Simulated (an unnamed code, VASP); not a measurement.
**Cross-check of CrTe2 (1H CrTe2 monolayer) between VASP and the unnamed code**

One calculation is typed for both programs; each brings its own data sets. How far apart do they land? Of the first pair: The structure shown is the start of the unnamed-code relaxation below; VASP solves that cell, so the two are compared at the walk's first step.

Program: the unnamed code. Level of theory: plane waves, with VASP 6.6.1 beside it; PBEsol. Results are calculated unless marked as measured.

## 1. Starting point

The cell holds 3 atoms: 1 Cr and 2 Te. Cell: a = 3.700 Å, b = 3.700 Å, c = 31.000 Å, α = 90.0°, β = 90.0°, γ = 120.0°. It derives from CrTe2. Vacuum lies along c. The height across the vacuum is the one that the program set for its solve, not the one typed.

Structure file:

```cif
data_structure
_symmetry_space_group_name_H-M 'P 1'
_symmetry_Int_Tables_number 1
_cell_length_a 3.7000
_cell_length_b 3.7000
_cell_length_c 31.0000
_cell_angle_alpha 90.000
_cell_angle_beta 90.000
_cell_angle_gamma 120.000
_cell_volume 367.53
loop_
_atom_site_label
_atom_site_type_symbol
_atom_site_fract_x
_atom_site_fract_y
_atom_site_fract_z
_atom_site_occupancy
Cr1 Cr 0.00000 0.00000 0.26774 1
Te2 Te 0.33333 0.66667 0.32581 1
Te3 Te 0.33333 0.66667 0.20968 1
```

## 2. The unnamed code: relaxation, PBEsol

The unnamed code runs on its default PAW (the set named soft_2) files.

The two programs are compared at the cell with which this relaxation starts, whose forces are those of its first step.

Contents of input.yaml:

```yaml
crystal:
  lattice:
    - [3.7, 0.0, 0.0]
    - [-1.85, 3.20429, 0.0]
    - [0.0, 0.0, 16.6]
  atoms:
    - { symbol: Cr, position: [0.0, 0.0, 0.5] }
    - { symbol: Te, position: [0.33333333, 0.66666667, 0.60843373] }
    - { symbol: Te, position: [0.33333333, 0.66666667, 0.39156627] }
  periodic: [true, true, false]
kpoints:
  mp_grid: { grid: [6, 6, 1] }
hamiltonian:
  xc: pbesol
scf:
  occupations: { method: gaussian, width: 0.1 }
output:
  forces: true
  stress: true
  eigenvalues: true
relax:
  adjacent_minimum: "off"
  f_tol: 0.05
  max_steps: 80
  cell: { stress_2d_tol: 0.02 }
```

Started as:

```
dft run input.yaml --threads 4 --pin off --max-ram 16384MiB --backend cpu --events-out ev --progress --plain --runs-dir out
```

Numbers of over 12 decimals in the logs are rounded to 6 here.

What it wrote:

```text
Warning: crystal.periodic: the lattice vector that does not repeat stood 0.000° off the slab's normal, 16.600 Å along it as the deck builds it. The run solves the slab on a vector along the normal, 31.000 Å long, with every atom where it was (on the deck's vector they left 13.00 Å outside them, and the widest stretch free of ions among them is 1.80 Å). A fractional position that the run reports is one of the run's ce [...]
The last accepted step is kept in <dir> (removed where the run ends without a failure and the disk answers)
crystal.periodic: the lattice vector that does not repeat stood 0.000° off the slab's normal, 16.600 Å along it as the deck builds it. The run solves the slab on a vector along the normal, 31.000 Å long, with every atom where it was (on the deck's vector they left 13.00 Å outside them, and the widest stretch free of ions among them is 1.80 Å). A fractional position that the run reports is one of the run's cell, which [...]
Engine: dft, aarch64-unknown-linux-gnu
Pseudopotentials: kind: paw
Pseudopotential: Cr, paw, valence charge 14, recommended cutoff 420 eV (normal), Cr.paw
Pseudopotential: Te, paw, valence charge 16, recommended cutoff 420 eV (normal), Te.paw
Functional definition: PBEsol
  exchange = pbesol_x
  correlation = pbesol_c
Crystal: 3 atoms, lattice volume = 367.532 Å³
Basis set: ecut = 420 eV, 7219 PW (Γ), exchange–correlation on 50×50×432 points (8 copies of the dense FFT grid, shifted against one another)
Bands: 28, of which v1, the nominal top of the filled ones, is band 23 counted from 1 (22 counted from 0)
Symmetry: 12 space group operations
Space group: P-6m2 (ITA 187), of the structure as read, at distance tolerance 7.2e-5 Å
k-points: 7 of 36 (time reversal used)
Non-local potential: Cr, projectors of the file, l = 0: 3, l = 1: 2, l = 2: 3, l = 3: 1
Non-local potential: Te, projectors of the file, l = 0: 2, l = 1: 2, l = 2: 2, l = 3: 2
PAW form: soft (Blöchl's): semilocal exchange-correlation on the pseudo side does not see the compensation charge
PAW frozen core: Cr, regenerated for the run's functional, and the local potential with it (the file was generated under x = pbe(κ = 0.804, μ = 0.219515), c = pbe(β = 0.066725))
PAW frozen core: Te, regenerated for the run's functional, and the local potential with it (the file was generated under x = pbe(κ = 0.804, μ = 0.219515), c = pbe(β = 0.066725))
PAW one-centre angular grid: Cr, 590 points (default); XC on 64 Gauss nodes
PAW one-centre angular grid: Te, 590 points (default); XC on 64 Gauss nodes
Initial density: superposition of atomic densities (neutral atoms: chi_scale 0, normalization atom), corrected by the library's trained network
Initial wavefunctions: pseudopotential atomic-orbital guess
Functional: x = pbesol(κ = 0.804, μ = 0.123457), c = pbesol(β = 0.046)
[...]
iter 1 solved again at ethr=7.50e-7 eV; its pass at ethr=3.10e-3 eV (dr2=3.45e-4 eV) is discarded
SCF iter   1: F=—  HF=-17152.448471 eV  |F-HF|=—  |Δ(HF+E_count)|=         —  Δρ=2.01e-4  dr2=3.69e-4  ethr=7.50e-7  ⟨swp⟩=4.0  Hψ=1319  notcnv=0
preconditioner: auto → Resta (q_TF=auto, 1.982 Å⁻¹)  ε∞=2.7  [insulator: Δε(μ)=0.580 eV  Ē_g=6.746 eV  σ=0.100 eV  W_gap=1.00  n_scr=18 (ndim 8)  ℏωp=8.9 eV  f_vac=0.755  D(μ)=0.00/eV (n_scr^D=0)  ε∞_Penn≈2.7  vacuum switching on, ρ_ref=3.3e-3 e/Å³]
SCF iter   2: F=—  HF=-17152.448385 eV  |F-HF|=—  |Δ(HF+E_count)|=   8.61e-5  Δρ=1.07e-4  dr2=4.72e-5  ethr=7.50e-7  ⟨swp⟩=4.0  Hψ=393  notcnv=0
SCF iter   3: F=—  HF=-17152.448465 eV  |F-HF|=—  |Δ(HF+E_count)|=   8.00e-5  Δρ=3.15e-4  dr2=4.88e-4  ethr=1.03e-7  ⟨swp⟩=3.0  Hψ=410  notcnv=0
SCF iter   4: F=—  HF=-17152.448432 eV  |F-HF|=—  |Δ(HF+E_count)|=   3.31e-5  Δρ=4.71e-5  dr2=9.73e-6  ethr=1.03e-7  ⟨swp⟩=3.0  Hψ=390  notcnv=0
SCF iter   5: F=—  HF=-17152.448431 eV  |F-HF|=—  |Δ(HF+E_count)|=   5.05e-7  Δρ=1.39e-5  dr2=6.93e-7  ethr=2.12e-8  ⟨swp⟩=3.0  Hψ=289  notcnv=0
SCF iter   6: F=-17152.448431 eV  HF=-17152.448431 eV  |F-HF|=1.06e-8  |Δ(HF+E_count)|=   7.54e-9  Δρ=2.05e-6  dr2=2.15e-8  ethr=4.04e-10  ⟨swp⟩=11.4  Hψ=1102  notcnv=0
SCF 5 converged in 6 iterations: F = -17152.448431 eV  dr2 = 2.15e-8
relax step   5: F+E_penalty+E_count = -17152.44843119 eV  Δ(F+E_penalty+E_count) = -6.264e-4 eV  max|allowed force component| = 1.210e-2 eV/Å  Δτ_max = 0.0027 Å  P = -0.048 N/m  Ω = 313.053 Å³  energy of the carried Pulay correction = +2.406e-3 eV  fix = [c, alpha, beta]  reactions: c +0.000 N/m  (6 SCF iters, dr2 threshold 1.86e-7 eV, accepted)
[...]
relax step   6: F+E_penalty+E_count = -17152.44845394 eV  Δ(F+E_penalty+E_count) = -2.276e-5 eV  max|allowed force component| = 9.000e-4 eV/Å  Δτ_max = 0.0006 Å  P = -0.002 N/m  Ω = 312.900 Å³  energy of the carried Pulay correction = +2.413e-3 eV  fix = [c, alpha, beta]  reactions: c +0.000 N/m  (5 SCF iters, dr2 threshold 3.17e-9 eV, accepted)
[...]
relax step   7: F+E_penalty+E_count = -17152.44630585 eV  Δ(F+E_penalty+E_count) = +2.148e-3 eV  max|allowed force component| = 3.105e-4 eV/Å  Δτ_max = 0.0000 Å  P = -0.007 N/m  Ω = 312.900 Å³  fix = [c, alpha, beta]  reactions: c +0.000 N/m  stress off target by 7.12e-3 N/m on what of the cell is left free  SCF on the basis re-selected at this cell (its energy is not comparable with the rows above)  (9 SCF iters)
basis re-selected at this cell: Δ(F+E_penalty+E_count) = +2.148e-3 eV, ΔP = -0.005 N/m vs the last step (what re-selecting the basis moved, of the pressure what is left beyond the Pulay correction that the steps carried, after the strain that the cell walked since its last selection, with what the two solves' SCF thresholds leave and, on support functions, any second-order correction that the steps lacked; it is no measure of the basis error at this ecutwfc). The dense FFT grid was sized anew with the basis: this SCF ran on 24×24×216 points, the steps before it on 25×25×216, so part of this shift can come from that change (see relax.cell in the input reference). [rest of the remark cut]
SCF converged after 9 iterations
Free energy (F): -17152.446306 eV
Harris-Foulkes:  -17152.446306 eV  (|F-HF|=3.64e-12)
Internal energy: -17152.446305 eV  (E = F + TS)
E sigma→0 (E₀):  -17152.446305 eV
Entropy (-TS):   -0.000001 eV (-0.000 meV/atom)
Fermi energy:    -4.566967 eV
--- Per-component energies (eV) ---
  E_band       = -1430.269545
  E_kinetic    = 709.342660
  E_local      = -117890.085205  (includes V_loc(G=0)·N_el)
  E_nonlocal   = -533.625174
  E_hartree    = 58837.031033
  E_xc         = -386.755351
  E_vxc        = -387.739306  (∫ρ·V_xc dr)
  E_paw        = -10338.434978  (= ΣΔE_a)
  E_vpaw       = -1002.224582  (= ΣTr[D̂ρ^β])
  E_aug_tail   = -0.000006  (compensation charges beyond the density's cutoff)
  E_ewald      = 52449.171087
  E_core_change = 0.909630  (= ΣΔE_core)
  E_smearing   = -0.000001  (= −TS)
  E_closure    = -0.000000  (closes the sum)
  Σ components = -17152.446306   (vs F -17152.446306, Δ=0.00e0)
--- Forces (eV/Å), atoms counted from 1 ---
  atom   1  Cr     0.00000000    -0.00000000     0.00000000
  atom   2  Te    -0.00000000     0.00000000    -0.00031052
  atom   3  Te    -0.00000000     0.00000000     0.00031052
  max |Σ_I F_I| component: 1.62e-16 eV/Å
--- 2D stress c σ (N/m, compression-positive) ---
       -0.007120      -0.000000      -0.000000
        0.000000      -0.007120       0.000000
        0.000000       0.000000       0.000000
  P = ½ c Tr σ = -0.0071 N/m
--- Band table (eV; the first three rows and the last of 7) ---
  k-point 0: bands = [... 19 lower, -6.0935, -5.4955, -5.4955, -5.2185, -1.4796 (-1.4796°), -1.4796 (-1.4796°), -1.4590, -1.4590, ... 1 higher]
  k-point 1: bands = [... 19 lower, -5.9114, -5.8357, -5.7259, -5.2714, -3.1411, -2.9300, -2.3198, -1.5766, ... 1 higher]
  k-point 2: bands = [... 19 lower, -6.4370, -6.2243, -5.6176, -5.4921, -3.9032, -3.5161, -2.8280, -1.7315, ... 1 higher]
  k-point 6: bands = [... 19 lower, -8.3511, -7.7634, -6.1828, -4.8592, -4.2748, -3.6028, -3.2805, -1.6403, ... 1 higher]
  ° read free of the cell's end (the report's vacuum.weakly_bound_levels)
--- Relaxed structure (6 steps of the walk, 6 accepted, 1 SCFs on fresh bases) ---
  F+E_penalty+E_count = -17152.44630585 eV   max|allowed force component| = 3.105e-4 eV/Å   (the final SCF, on the basis selected at the relaxed cell)
  cell:  # Å, volume = 312.9004 Å³
    - [3.413948, 0, 0.0]
    - [-1.706974, 2.956566, 0.0]
    - [0.0, 0.0, 30.999999672]
  atoms:
    - { symbol: Cr, position: [-4.111936745287333e-18, 0, 0.267742] }
    - { symbol: Te, position: [0.333333, 0.666667, 0.322545] }
    - { symbol: Te, position: [0.333333, 0.666667, 0.212939] }
```

Run time: 18 s. Hardware: 4 threads of Arm Neoverse V1, shared host; peak memory 0.65 GiB.

## 3. VASP: single point, PBEsol, start cell, pair 1

The same cell, functional, mesh and smearing now go to VASP, with its own data sets.

Lines of VASP's logs that name or quote its potential files are left out.

Contents of INCAR:

```
SYSTEM = CrTe2
PREC = Accurate
ENCUT = 400
EDIFF = 1E-06
NELM = 120
ISMEAR = 0
SIGMA = 0.1
LREAL = .FALSE.
ALGO = Normal
GGA = PS
NBANDS = 18
LASPH = .TRUE.
LORBIT = 11
LWAVE = .FALSE.
LCHARG = .FALSE.
ISIF = 2
LDIPOL = .TRUE.
IDIPOL = 3
DIPOL = 0.5 0.5 0.268
LVHAR = .TRUE.
GGA_COMPAT = .FALSE.
EFERMI = MIDGAP
NELMDL = -8
```

Contents of POSCAR:

```
CrTe2
1.0
    3.6999980000      0.0000000000      0.0000000000
   -1.8499990000      3.2042920000      0.0000000000
    0.0000000000      0.0000000000     31.0000000000
Cr Te
1 2
Direct
    0.0000000000      0.0000000000      0.2677419355
    0.3333333853      0.6666667707      0.3258064516
    0.3333333853      0.6666667707      0.2096774194
```

Contents of KPOINTS:

```
Automatic mesh
0
Gamma
6 6 1
0 0 0
```

Potentials, in the order of the species: Cr_pv and Te (PBE family, release 64).

Started as:

```
mpirun -np 1 vasp_std
```

What it wrote:

```text
[banner, memory and clock lines left out]
running    1 mpi-ranks, on    1 nodes
 distrk:  each k-point on    1 cores,    1 groups
 distr:  one band on    1 cores,    1 groups

 POSCAR found type information on POSCAR CrTe
 POSCAR found :  2 types and       3 ions
|                                                                             |
|               ----> ADVICE to this user running VASP <----                  |
|                                                                             |
|     You enforced a specific xc type in the INCAR file but a different       |
|     [... a line on the potential file left out ...]
|     I HOPE YOU KNOW WHAT YOU ARE DOING!                                     |
|                                                                             |

 LDA part: xc-table for (Slater+PW92), standard interpolation
 POSCAR, INCAR and KPOINTS ok, starting setup
 FFT: planning ... GRIDC
 FFT: planning ... GRID_SOFT
 FFT: planning ... GRID
 WAVECAR not read
 entering main loop
       N       E                     dE             d eps       ncg     rms          rms(c)
DAV:   1     0.112140469878E+03    0.11214E+03   -0.93500E+03   332   0.776E+02
DAV:   2    -0.104378446220E+02   -0.12258E+03   -0.12072E+03   350   0.201E+02
DAV:   3    -0.192703850620E+02   -0.88325E+01   -0.87905E+01   350   0.497E+01
DAV:   4    -0.194935913744E+02   -0.22321E+00   -0.22313E+00   368   0.793E+00
DAV:   5    -0.194974044496E+02   -0.38131E-02   -0.38130E-02   370   0.102E+00
DAV:   6    -0.194975404260E+02   -0.13598E-03   -0.13598E-03   388   0.152E-01
DAV:   7    -0.194975449258E+02   -0.44998E-05   -0.44999E-05   372   0.280E-02
DAV:   8    -0.194975451065E+02   -0.18067E-06   -0.18076E-06   342   0.543E-03    0.158E+01
DAV:   9    -0.366881789739E+02   -0.17191E+02   -0.22973E+02   270   0.750E+01    0.468E+01
DAV:  10    -0.167993432119E+02    0.19889E+02   -0.65970E+01   260   0.636E+01    0.585E+00
DAV:  11    -0.169535993646E+02   -0.15426E+00   -0.48156E+00   282   0.110E+01    0.447E+00
DAV:  12    -0.167816908601E+02    0.17191E+00   -0.15423E+00   266   0.811E+00    0.208E+00
DAV:  13    -0.167863825274E+02   -0.46917E-02   -0.24710E-02   296   0.968E-01    0.249E+00
DAV:  14    -0.167744098646E+02    0.11973E-01   -0.62305E-02   316   0.136E+00    0.173E+00
[...]
DAV:  22    -0.167715535389E+02   -0.56228E-04   -0.11392E-05   290   0.188E-02    0.260E-02
DAV:  23    -0.167715682158E+02   -0.14677E-04   -0.23059E-06   258   0.627E-03    0.119E-02
DAV:  24    -0.167715798723E+02   -0.11657E-04   -0.36257E-07   168   0.431E-03    0.618E-03
DAV:  25    -0.167715959862E+02   -0.16114E-04   -0.42264E-07   206   0.307E-03    0.107E-03
DAV:  26    -0.167716003882E+02   -0.44020E-05   -0.98667E-08   154   0.135E-03    0.256E-03
DAV:  27    -0.167716033173E+02   -0.29291E-05   -0.68458E-08   162   0.118E-03    0.231E-03
DAV:  28    -0.167716045018E+02   -0.11845E-05   -0.26020E-08   154   0.824E-04    0.134E-03
DAV:  29    -0.167716051848E+02   -0.68296E-06   -0.10470E-08   152   0.500E-04
   1 F= -.16771605E+02 E0= -.16771543E+02  d E =-.123497E-03
```

OUTCAR, selected parts (step 3):

```text
ion  position               nearest neighbor table
   1  0.000  0.000  0.268-   3 2.79   2 2.79   3 2.79   2 2.79   3 2.79   2 2.79
   2  0.333  0.667  0.326-   1 2.79   1 2.79   1 2.79   3 3.60
   3  0.333  0.667  0.210-   1 2.79   1 2.79   1 2.79   2 3.60

  LATTYP: Found a hexagonal cell.
 ALAT       =     3.6999980000
 C/A-ratio  =     8.3783829072

 Subroutine GETGRP returns: Found 12 space group operations
 (whereof  6 operations were pure point group operations)

The static configuration has the point symmetry C_3v.
 The point group associated with its full space group is D_3h.

 Found      7 irreducible k-points:

   k-points           NKPTS =      7   k-points in BZ     NKDIM =      7   number of bands    NBANDS=     18

   dimension x,y,z NGX =    24 NGY =   24 NGZ =  210
   dimension x,y,z NGXF=    48 NGYF=   48 NGZF=  420

   ENCUT  =  400.0 eV  29.40 Ry    5.42 a.u.   6.03  6.03 50.55*2*pi/ulx,y,z

   NELECT =      24.0000    total number of electrons

 k-points in reciprocal lattice and weights: Automatic mesh
   0.00000000  0.00000000  0.00000000       0.028
   0.16666667 -0.00000000  0.00000000       0.167
   0.33333333 -0.00000000  0.00000000       0.167
   0.50000000 -0.00000000  0.00000000       0.083
   0.16666667  0.16666667  0.00000000       0.167
   0.33333333  0.16666667  0.00000000       0.333
   0.33333333  0.33333333  0.00000000       0.056

 dipolmoment           0.000000      0.000000      0.000004 electrons x Angstroem

 average (electrostatic) potential at core
       1 -78.9455       2 -96.4771       3 -96.4771

 E-fermi :  -2.3578

 k-point     1 :       0.0000    0.0000    0.0000
  band No.  band energies     occupation
    ...
      8      -3.5929      2.00000
      9      -3.5929      2.00000
     10      -3.1262      2.00000
     11      -3.1262      2.00000
     12      -2.6788      1.99999
     13      -0.2877      0.00000
     14      -0.2877      0.00000
     15      -0.2555      0.00000
     16      -0.2555      0.00000
     17       1.5276      0.00000
    ...

 k-point     2 :       0.1667   -0.0000    0.0000
  band No.  band energies     occupation
    ...
      8      -4.1329      2.00000
      9      -3.4838      2.00000
     10      -3.3958      2.00000
     11      -3.3404      2.00000
     12      -2.7609      2.00000
     13      -1.3712      0.00000
     14      -1.2514      0.00000
     15      -0.8366      0.00000
     16      -0.2719      0.00000
     17       2.0154      0.00000
    ...

 k-point     3 :       0.3333   -0.0000    0.0000
  band No.  band energies     occupation
    ...
      8      -5.5087      2.00000
      9      -3.8675      2.00000
     10      -3.6705      2.00000
     11      -3.2448      2.00000
     12      -3.0017      2.00000
     13      -1.8229      0.00000
     14      -1.6532      0.00000
     15      -1.0377      0.00000
     16      -0.3122      0.00000
     17       1.9337      0.00000
    ...

  Total       -6.3877627     -6.3877616     -6.3742886      0.0000000      0.0000000      0.0000000
  in kB      -27.8460812    -27.8460766    -27.7873438      0.0000000      0.0000000      0.0000000
  external PRESSURE =     -27.8265005 kB  Pullay stress =       0.0000000 kB

  energy-cutoff  :      400.00
  volume of cell :      367.53
      direct lattice vectors                 reciprocal lattice vectors
     3.699998000  0.000000000  0.000000000     0.270270416  0.156040710  0.000000000
    -1.849999000  3.204292000  0.000000000     0.000000000  0.312081421  0.000000000
     0.000000000  0.000000000 31.000000000     0.000000000  0.000000000  0.032258065

 POSITION                                       TOTAL-FORCE (eV/Angst)
 -----------------------------------------------------------------------------------
      0.00000      0.00000      8.30000         0.000000      0.000000      0.000000
     -0.00000      2.13620     10.10000        -0.000000     -0.000000     -1.737100
     -0.00000      2.13620      6.50000         0.000000     -0.000000      1.737100
 -----------------------------------------------------------------------------------
    total drift:                                0.000001     -0.000191     -0.000033

  FREE ENERGIE OF THE ION-ELECTRON SYSTEM (eV)
  ---------------------------------------------------
  free  energy   TOTEN  =       -16.7716051848 eV

  energy  without entropy=      -16.7714816881  energy(sigma->0) =      -16.77154344

 vacuum level on the upper side and lower side of the slab         2.405         2.405

 total charge
# of ion       s       p       d       tot
------------------------------------------
    1        0.241   6.188   4.096  10.525
    2        1.391   1.889   0.036   3.316
    3        1.391   1.889   0.036   3.316
--------------------------------------------------
tot          3.023   9.966   4.168  17.157

[... 3 further parts left out ...]
```

This run has no spin polarisation, so a moment on Cr, if there is one, isn't seen.

## 4. Differences

Known differences besides the potentials themselves: the unnamed code cuts the interaction across the vacuum, VASP repeats the sheet with a dipole correction (LDIPOL); the data sets hold 46 valence electrons in the unnamed code (on its default PAW (the set named soft_2) files) and 24 in VASP; the cutoff is 420 eV in the unnamed code and 400 eV in VASP; the unnamed code makes its cores anew for this functional, VASP keeps those of its PBE data sets. Total energies have different zeros and are not compared.

Forces (eV/Å; atoms numbered as in POSCAR):

| atom | unnamed code x, y, z | VASP x, y, z |
| --- | --- | --- |
| Cr1 | 0.000, 0.000, 0.000 | 0.000, 0.000, 0.000 |
| Te2 | 0.000, 0.000, -1.747 | 0.000, 0.000, -1.737 |
| Te3 | 0.000, 0.000, 1.747 | 0.000, 0.000, 1.737 |

The forces differ by 4.7 meV/Å r.m.s., which is 0.6 % of the r.m.s. force of 0.819 eV/Å (both taken over all components). Where the cell holds vacuum, a pressure given here is an average over it and none of the material.

## 5. The unnamed code: relaxation, PBEsol

This run makes the geometry at which the two programs are then compared.

The structure compared here is the end of the unnamed-code relaxation.

This is the run of step 2 again, met here at its other cell.

(Part 1 of 2 ends here.)

[Lines on the potential files, build, host, timing and source positions are cut from VASP's logs without a mark.]

[Logs are printed without paths, hosts, clocks, repeated set-up lines and the standing remarks that a program may print on its own settings, such as how far it seeks lower states.]

[Hosts, paths, dates, database ids (printed as entryN), source tags and the programs' standing remarks are cut or masked in the printed files.]

[VASP runs that did not converge can be left out without a line of their own.]
